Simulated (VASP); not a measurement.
Computed with revTPSS meta-GGA, VASP's PBE PAW potentials (set 64) (plane waves; VASP).

The input files of a VASP run:

### KPOINTS
```
Automatic mesh
0
Gamma
12 12 12
0 0 0
```

INCAR:
```
SYSTEM = TiCo
PREC = Accurate
ENCUT = 520
EDIFF = 1E-7
NELM = 100
ALGO = Normal
LREAL = .FALSE.
LASPH = .TRUE.
ISMEAR = 1
SIGMA = 0.1
METAGGA = RTPSS
LMIXTAU = .TRUE.
LMAXMIX = 4
LWAVE = .FALSE.
LCHARG = .FALSE.
ISIF = 2
```

### POSCAR
```
TiCo
2.90990
  0.9999999804   0.0000000000   0.0000000000
  0.0000000000   0.9999999804   0.0000000000
  0.0000000000   0.0000000000   0.9999999804
Ti Co
1 1
Direct
  0.0000000000   0.0000000000   0.0000000000
  0.5000000000   0.5000000000   0.5000000000
```

POTCAR, in this order: Ti_sv Co (PBE.64 set). Program: vasp_std.

What does the run give for the energy per atom (σ→0), pressure, band gap (on the k-mesh)?

| Item | Value |
|---|---|
| energy per atom (σ→0) | -6.064 eV/atom |
| band gap (on the k-mesh) | none (metal, semimetal or under 0.01 eV) |
| pressure | 62.8 kbar |

### OSZICAR
```
...
DAV:  19    -0.121279944901E+02   -0.47557E-04   -0.14444E-04  2720   0.159E-01    0.190E-02
DAV:  20    -0.121280064837E+02   -0.11994E-04   -0.15537E-05  2796   0.454E-02    0.213E-02
DAV:  21    -0.121280028927E+02    0.35910E-05   -0.95729E-06  3118   0.472E-02    0.887E-03
DAV:  22    -0.121280055510E+02   -0.26583E-05   -0.80787E-06  2930   0.318E-02    0.362E-03
DAV:  23    -0.121280054897E+02    0.61230E-07   -0.16931E-06  3090   0.134E-02    0.268E-03
DAV:  24    -0.121280053531E+02    0.13664E-06   -0.94416E-08  1560   0.419E-03    0.245E-03
DAV:  25    -0.121280053809E+02   -0.27838E-07   -0.66910E-07  1932   0.821E-03
   1 F= -.12128005E+02 E0= -.12127794E+02  d E =-.633892E-03
```

The compound is TiCo in the CsCl type structure. This cell is one point of a volume scan, at 0.97 of the reference volume. The run is not spin-polarised, so no magnetic state was tried. The electron count is odd and the run is not spin-polarised, which forces a metal.
